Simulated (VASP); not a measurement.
Computed with LDA (Ceperley-Alder, Perdew-Zunger), VASP's LDA PAW potentials (set 64) (plane waves; VASP 6.6.1).

A VASP calculation is set up with these files.

KPOINTS:
```
kpoints
0
Gamma
 5 7 7
```

### INCAR
```
SYSTEM = HgTe
PREC = Accurate; ENCUT = 500; LREAL = .FALSE.
LASPH = .TRUE.
EDIFF = 1E-6; NELM = 100; ALGO = Normal
LMAXMIX = 6
ISMEAR = 1; SIGMA = 0.1
IBRION = 2; NSW = 30; ISIF = 3
EDIFFG = -0.01
LWAVE = .FALSE.; LCHARG = .FALSE.
LATTICE_CONSTRAINTS = .FALSE. .FALSE. .TRUE.
```

POSCAR:
```
HgTe
1.0
  6.4957849368   0.0000000000   0.0000000000
  0.0000000000   4.6106498322   0.0000000000
  0.0000000000   0.0000000000   4.5192584908
Hg Te
2 2
direct
  0.9977835132   0.0000000000   0.0000000000
  0.4977835132   0.5000000000   0.5000000000
  0.2522164868   0.0000000000   0.5000000000
  0.7522164868   0.5000000000   0.0000000000
```

POTCAR, in this order: Hg Te (LDA.64 set). Program: vasp_std.

The run wrote:

File OSZICAR:
```
       N       E                     dE             d eps       ncg     rms          rms(c)
DAV:   1     0.235963141132E+03    0.23596E+03   -0.15639E+04  2112   0.138E+03
DAV:   2     0.243169119707E+01   -0.23353E+03   -0.22717E+03  2334   0.315E+02
DAV:   3    -0.103500886366E+02   -0.12782E+02   -0.12703E+02  2504   0.744E+01
DAV:   4    -0.105234107052E+02   -0.17332E+00   -0.17326E+00  2736   0.803E+00
DAV:   5    -0.105250082486E+02   -0.15975E-02   -0.15975E-02  2526   0.806E-01    0.111E+01
DAV:   6    -0.100958890967E+02    0.42912E+00   -0.11538E+00  2316   0.126E+01    0.846E+00
DAV:   7    -0.100765926094E+02    0.19296E-01   -0.38206E-01  2190   0.375E+00    0.273E+00
DAV:   8    -0.100687115096E+02    0.78811E-02   -0.52800E-02  2274   0.248E+00    0.903E-01
DAV:   9    -0.100686041831E+02    0.10733E-03   -0.44124E-03  2382   0.689E-01    0.285E-01
DAV:  10    -0.100684585475E+02    0.14564E-03   -0.54885E-04  2426   0.232E-01    0.506E-02
DAV:  11    -0.100684607790E+02   -0.22314E-05   -0.23038E-04  2190   0.133E-01    0.519E-02
DAV:  12    -0.100684579638E+02    0.28152E-05   -0.13572E-05  2392   0.333E-02    0.446E-02
DAV:  13    -0.100684550040E+02    0.29598E-05   -0.10909E-05  2238   0.241E-02    0.192E-02
DAV:  14    -0.100684549988E+02    0.52373E-08   -0.19758E-06  1152   0.119E-02
   1 F= -.10068455E+02 E0= -.10068412E+02  d E =-.100685E+02
```

**OUTCAR**
```
------------------------ aborting loop because EDIFF is reached ----------------------------------------
  FORCE on cell =-STRESS in cart. coord.  units (eV):
  Direction    XX          YY          ZZ          XY          YZ          ZX
  --------------------------------------------------------------------------------------
  Total       -0.4769482     -0.7257044      0.0068690      0.0000000      0.0000000      0.0000000
  in kB       -5.6457396     -8.5903205      0.0813094      0.0000000      0.0000000      0.0000000
  external PRESSURE =      -4.7182503 kB  Pullay stress =       0.0000000 kB
  volume of cell :      135.35
      direct lattice vectors                 reciprocal lattice vectors
     6.495784937  0.000000000  0.000000000     0.153945983  0.000000000  0.000000000
     0.000000000  4.610649832  0.000000000     0.000000000  0.216889167  0.000000000
     0.000000000  0.000000000  4.519258491     0.000000000  0.000000000  0.221275238
 POSITION                                       TOTAL-FORCE (eV/Angst)
 -----------------------------------------------------------------------------------
      6.48139      0.00000      0.00000         0.001156     -0.000000      0.000000
      3.23349      2.30532      2.25963         0.001156      0.000000      0.000000
      1.63834      0.00000      2.25963        -0.001156     -0.000000      0.000000
      4.88624      2.30532      0.00000        -0.001156     -0.000000      0.000000
 -----------------------------------------------------------------------------------
    total drift:                                0.000325      0.000000     -0.000000
  FREE ENERGIE OF THE ION-ELECTRON SYSTEM (eV)
  ---------------------------------------------------
  free  energy   TOTEN  =       -10.0684549988 eV

  energy  without entropy=      -10.0683254588  energy(sigma->0) =      -10.06841182

 reached required accuracy - stopping structural energy minimisation
```
(Selected blocks of OUTCAR.)

**OUTCAR**
```
 val. band max:        2.8612462596   @ k =   0.0000   0.0000   0.0000

 cond. band min:       2.9295267661   @ k =   0.0000   0.0000   0.0000


 Fermi energy:         2.9091365626

 k-point     1 :       0.0000    0.0000    0.0000
  band No.  band energies     occupation
      1      -9.1455      2.00000
      2      -8.3760      2.00000
      3      -4.4914      2.00000
      4      -4.4836      2.00000
      5      -4.4715      2.00000
      6      -4.3083      2.00000
      7      -4.1428      2.00000
      8      -4.1415      2.00000
      9      -3.9554      2.00000
     10      -3.9501      2.00000
     11      -3.8899      2.00000
     12      -3.5189      2.00000
     13      -2.6074      2.00000
     14       0.5252      2.00000
     15       0.6991      2.00000
     16       1.9982      2.00000
     17       2.8396      1.91629
     18       2.8612      1.71658
     19       2.9295      0.66272
     20       4.6833     -0.00000
     21       5.2691      0.00000
     22       6.9526      0.00000

 k-point     2 :       0.2000    0.0000    0.0000
  band No.  band energies     occupation
      1      -9.0791      2.00000
      2      -8.4570      2.00000
      3      -4.4781      2.00000
      4      -4.4636      2.00000
      5      -4.4452      2.00000
      6      -4.3195      2.00000
      7      -4.1819      2.00000
      8      -4.1804      2.00000
      9      -3.9659      2.00000
     10      -3.9444      2.00000
     11      -3.8957      2.00000
     12      -3.7655      2.00000
     13      -2.0889      2.00000
     14       0.6969      2.00000
     15       0.8662      2.00000
     16       1.1367      2.00000
     17       2.5188      2.00000
     18       2.6268      2.00048
     19       3.7001     -0.00000
     20       4.7064     -0.00000
     21       5.4094      0.00000
     22       6.5080      0.00000

 k-point     3 :       0.4000    0.0000    0.0000
  band No.  band energies     occupation
      1      -8.8986      2.00000
...
```

Unless said otherwise, spin-orbit coupling is left out, though it shifts the bands of the heavy elements here.

The compound is HgTe in the zinc blende structure. This is a periodic bulk cell without vacuum, strained as a (110) film would be: nominally +1 % along each of the first two axes, with the third left free to relax. The ratio of the two in-plane edges is slightly off the √2 of an evenly strained cubic crystal, so the strains from the ideal cubic cell aren't exactly equal. The band edges in the log are read only at the points of this coarse k-mesh, and the levels around the Fermi energy are partly filled by the 0.1 eV smearing, so their small separation doesn't show that HgTe, a semimetal, has a gap here.
